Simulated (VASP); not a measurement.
VASP runs on V (bcc) share one base input (PBE GGA, plane waves, VASP's PBE PAW potentials (set 64)) and change the settings named in each case.

**KPOINTS**
```
Automatic mesh
0
Gamma
15 15 15
0 0 0
```

**POSCAR**
```
V
1
   -1.5464830000     1.5425200000     1.5024300000
    1.5464830000    -1.5425200000     1.5024300000
    1.5464830000     1.5425200000    -1.5024300000
V
1
Direct
  0.0000000000   0.0000000000   0.0000000000
```

### INCAR
```
ALGO  =  Normal
EDIFF  =  1E-6
ENCUT  =  400
GGA  =  PE
ISIF  =  2
ISMEAR  =  1
LASPH  =  .TRUE.
LCHARG  =  .FALSE.
LMAXMIX  =  4
LREAL  =  .FALSE.
LWAVE  =  .FALSE.
NELM  =  100
PREC  =  Accurate
SIGMA  =  0.1
SYSTEM  =  V
```

POTCAR, in this order: V_sv (PBE.64 set). Program: vasp_std.

```
change                           E(σ→0) (eV/atom)  pressure (GPa)  −TS (eV)  irreducible k-points
-------------------------------  ----------------  --------------  --------  --------------------
base run                                  -8.9615          -11.50    0.0010                   512
KPOINTS 2×2×2 Γ-centred mesh              -9.2656          -30.83    0.0067                     5
KPOINTS 3×3×3 Γ-centred mesh              -9.0566          -12.18   -0.0058                     8
KPOINTS 6×6×6 Γ-centred mesh              -8.9018           -9.77   -0.0075                    46
KPOINTS 11×11×11 Γ-centred mesh           -8.9588          -11.46    0.0005                   216
KPOINTS 14×14×14 Γ-centred mesh                 ?               ?    0.0012                   428
KPOINTS 16×16×16 Γ-centred mesh           -8.9579          -11.27   -0.0004                   621
KPOINTS 19×19×19 Γ-centred mesh           -8.9599          -11.53   -0.0002                  1000
```

Question: Roughly what belongs in the gaps, given that the dense meshes still scatter by some meV and tenths of a GPa?

Answer: 
- KPOINTS 14×14×14 Γ-centred mesh, E(σ→0) (eV/atom): -8.9650
- KPOINTS 14×14×14 Γ-centred mesh, pressure (GPa): -11.68

Both values lie slightly below those of all the other meshes from 11×11×11 up. This is leftover k-mesh scatter, not a trend, so the other dense meshes give only a rough estimate.

Left out are runs that ran out of time, are held back, or changed the cell or the kind of run, fixed moments of cells without a moment, rows past the twelfth, gaps on odd meshes, pressures of charged cells and columns that move by less than the noise.

The compound is V in the bcc structure. The cell was not relaxed at this level, it is distorted from the ideal structure. The run is not spin-polarised, so no magnetic state was tried.
